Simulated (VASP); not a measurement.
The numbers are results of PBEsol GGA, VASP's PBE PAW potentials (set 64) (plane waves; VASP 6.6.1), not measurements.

Input for VASP

**KPOINTS**
```
Automatic mesh
0
Gamma
8 8 9
0 0 0
```

**POSCAR**
```
TbCu5
1
    4.9718902874     0.0000000000     0.0000000000
   -2.4859451437     4.3057837354     0.0000000000
    0.0000000000     0.0000000000     4.0008309527
Tb Cu
1 5
Direct
  0.0000000000   0.0000000000   0.0000000000
  0.0000000000   0.5000000000   0.5000000000
  0.5000000000   0.0000000000   0.5000000000
  0.5000000000   0.5000000000   0.5000000000
  0.3333330000   0.6666670000   0.0000000000
  0.6666670000   0.3333330000   0.0000000000
```

### INCAR
```
SYSTEM=TbCu5
PREC=Accurate; ENCUT=400; LREAL=.FALSE.
LASPH=.TRUE.
EDIFF=1E-7; NELM=100; ALGO=Normal
LMAXMIX=6
ISMEAR=-5
GGA=PS
ISIF=2
LWAVE=.FALSE.; LCHARG=.TRUE.; LORBIT=11
NEDOS=601
LEFG=.TRUE.
```

POTCAR, in this order: Tb_3 Cu (PBE.64 set). Program: vasp_std.

The resulting files:

File OSZICAR:
```
       N       E                     dE             d eps       ncg     rms          rms(c)
DAV:   1     0.489817569113E+03    0.48982E+03   -0.23399E+04  3800   0.213E+03
DAV:   2     0.159017615063E+02   -0.47392E+03   -0.46258E+03  3800   0.448E+02
DAV:   3    -0.336676973270E+02   -0.49569E+02   -0.44710E+02  4442   0.185E+02
DAV:   4    -0.358242621915E+02   -0.21566E+01   -0.21173E+01  5898   0.443E+01
DAV:   5    -0.358645161983E+02   -0.40254E-01   -0.40171E-01  5852   0.608E+00    0.453E+01
DAV:   6    -0.374105357755E+02   -0.15460E+01   -0.14866E+02  4470   0.224E+02    0.209E+01
DAV:   7    -0.275888583260E+02    0.98217E+01   -0.44007E+01  4674   0.123E+02    0.550E+00
DAV:   8    -0.279828146971E+02   -0.39396E+00   -0.77626E+00  5234   0.666E+01    0.869E+00
DAV:   9    -0.278195606098E+02    0.16325E+00   -0.18067E+00  4934   0.506E+01    0.659E+00
DAV:  10    -0.276904516899E+02    0.12911E+00   -0.52481E-01  5210   0.123E+01    0.314E+00
DAV:  11    -0.276678213534E+02    0.22630E-01   -0.74301E-02  6518   0.436E+00    0.699E-01
DAV:  12    -0.276638140172E+02    0.40073E-02   -0.46199E-02  5696   0.311E+00    0.458E-01
DAV:  13    -0.276639968627E+02   -0.18285E-03   -0.62300E-03  5466   0.114E+00    0.540E-01
DAV:  14    -0.276636935801E+02    0.30328E-03   -0.28621E-04  5286   0.210E-01    0.310E-01
DAV:  15    -0.276632911478E+02    0.40243E-03   -0.13451E-03  6070   0.626E-01    0.316E-02
DAV:  16    -0.276633040710E+02   -0.12923E-04   -0.16518E-04  5050   0.119E-01    0.148E-02
DAV:  17    -0.276633072660E+02   -0.31950E-05   -0.10981E-05  4814   0.522E-02    0.221E-02
DAV:  18    -0.276633067508E+02    0.51529E-06   -0.19191E-06  6548   0.213E-02    0.385E-03
DAV:  19    -0.276633065554E+02    0.19531E-06   -0.15070E-07  2660   0.546E-03    0.329E-03
DAV:  20    -0.276633062849E+02    0.27052E-06   -0.95095E-08  2188   0.439E-03    0.147E-03
DAV:  21    -0.276633062087E+02    0.76260E-07   -0.28008E-08  2074   0.276E-03
   1 F= -.27663306E+02 E0= -.27663306E+02  d E =0.000000E+00
```

File OUTCAR:
```
------------------------ aborting loop because EDIFF is reached ----------------------------------------
  FORCE on cell =-STRESS in cart. coord.  units (eV):
  Direction    XX          YY          ZZ          XY          YZ          ZX
  --------------------------------------------------------------------------------------
  Total       -0.2896258     -0.2896259      0.6593748      0.0000000     -0.0000000      0.0000000
  in kB       -5.4178118     -5.4178130     12.3344278      0.0000000     -0.0000000      0.0000000
  external PRESSURE =       0.4996010 kB  Pullay stress =       0.0000000 kB
  volume of cell :       85.65
      direct lattice vectors                 reciprocal lattice vectors
     4.971890287  0.000000000  0.000000000     0.201130745  0.116122878  0.000000000
    -2.485945144  4.305783735  0.000000000     0.000000000  0.232245756  0.000000000
     0.000000000  0.000000000  4.000830953     0.000000000  0.000000000  0.249948076
  FREE ENERGIE OF THE ION-ELECTRON SYSTEM (eV)
  ---------------------------------------------------
  free  energy   TOTEN  =       -27.6633062087 eV

  energy  without entropy=      -27.6633062087  energy(sigma->0) =      -27.66330621

 total charge

# of ion       s       p       d       tot
------------------------------------------
    1        0.330   6.513   1.123   7.966
    2        0.497   0.416   9.141  10.055
    3        0.497   0.416   9.141  10.055
    4        0.497   0.416   9.141  10.055
    5        0.522   0.417   9.135  10.074
    6        0.522   0.417   9.135  10.074
--------------------------------------------------
tot          2.864   8.596  46.817  58.277
```
(Selected blocks of OUTCAR.)

OUTCAR:
```
 val. band max:        6.5934225239   @ k =   0.3750  -0.0000   0.3333

 cond. band min:       6.4441094287   @ k =   0.0000   0.0000   0.1111


 Fermi energy:         6.5993923383

 k-point     1 :       0.0000    0.0000    0.0000
  band No.  band energies     occupation
      1     -15.9790      2.00000
      2     -15.9790      2.00000
      3     -15.9673      2.00000
      4      -2.2094      2.00000
      5       1.3573      2.00000
      6       2.1143      2.00000
      7       2.1143      2.00000
      8       2.2505      2.00000
      9       2.2512      2.00000
     10       2.2513      2.00000
     11       2.3956      2.00000
     12       2.5123      2.00000
     13       2.5123      2.00000
     14       2.6708      2.00000
     15       3.0733      2.00000
     16       3.0733      2.00000
     17       3.3473      2.00000
     18       3.3473      2.00000
     19       3.7159      2.00000
     20       3.7578      2.00000
     21       3.7578      2.00000
     22       4.0284      2.00000
     23       4.0414      2.00000
     24       4.0414      2.00000
     25       4.1020      2.00000
     26       4.1021      2.00000
     27       4.7999      2.00000
     28       4.7999      2.00000
     29       4.8392      2.00000
     30       6.0915      2.00000
     31       6.4963      2.00000
     32       6.4963      1.46838
     33       7.0200     -0.01675
     34       7.3879      0.00000
     35       8.0929      0.00000
     36       8.0930      0.00000
     37      10.0681      0.00000
     38      10.0681      0.00000

 k-point     2 :       0.1250   -0.0000    0.0000
  band No.  band energies     occupation
      1     -15.9839      2.00000
      2     -15.9797      2.00000
      3     -15.9673      2.00000
      4      -2.0607      2.00000
      5       1.4193      2.00000
      6       1.9027      2.00000
      7       2.1630      2.00000
      8       2.2673      2.00000
      9       2.2756      2.00000
     10       2.2908      2.00000
...
```

The 4f electrons are frozen in the core of the lanthanide potential, so 4f levels, which can set the real gap, and their magnetism are missing. For a metal the tetrahedron method with Blöchl corrections gives inexact stress and forces.

The structure comes from a computed database's TbCu5 entry (P6/mmm); how it stands against other phases isn't given here. It was relaxed first.
